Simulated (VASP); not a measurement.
OSZICAR of a VASP run on Sn (diamond):

### OSZICAR
```
       N       E                     dE             d eps       ncg     rms          rms(c)
DAV:   1     0.208023207688E+03    0.20802E+03   -0.14852E+04  2016   0.246E+03
DAV:   2     0.113358381341E+02   -0.19669E+03   -0.19413E+03  2020   0.454E+02
DAV:   3    -0.678737994972E+01   -0.18123E+02   -0.18007E+02  2242   0.145E+02
DAV:   4    -0.733740456795E+01   -0.55002E+00   -0.54881E+00  2364   0.273E+01
DAV:   5    -0.735807215642E+01   -0.20668E-01   -0.20666E-01  2726   0.486E+00    0.516E+00
DAV:   6    -0.719951281155E+01    0.15856E+00   -0.67701E-02  2542   0.342E+00    0.294E+00
DAV:   7    -0.712121788278E+01    0.78295E-01   -0.11591E-01  2384   0.365E+00    0.198E-01
DAV:   8    -0.712240451938E+01   -0.11866E-02   -0.85164E-03  2168   0.115E+00    0.828E-02
DAV:   9    -0.712256701055E+01   -0.16249E-03   -0.32594E-04  2730   0.175E-01    0.262E-02
DAV:  10    -0.712256022024E+01    0.67903E-05   -0.16328E-05  2400   0.328E-02    0.767E-03
DAV:  11    -0.712255932158E+01    0.89866E-06   -0.15520E-06  1730   0.114E-02
   1 F= 0.23048790E+01 E0= 0.23049270E+01  d E =0.230488E+01
```

Question: Which electronic solver shows in the log?

Answer: It is blocked Davidson (ALGO = Normal, or the opening steps of other solvers). The INCAR had ALGO = Normal.

Question: Can the final energy be trusted as converged?

Answer: Self-consistency was reached. It stopped with EDIFF = 1E-6, NELM = 100, NSW = 40 and EDIFFG = -0.02 after 1 ionic step (PBEsol GGA, plane waves, VASP's PBE PAW potentials (set 64)).

The compound is Sn in the diamond structure, grey tin, stable below 13 °C at ambient pressure. This run holds it at an external pressure of 30 GPa (PSTRESS = 300), where real tin takes denser structures, so the diamond cell is hypothetical there. F and E0 in the last line include the pressure–volume term, so they are enthalpies. The energy itself is that of the last DAV line, -7.12256 eV.
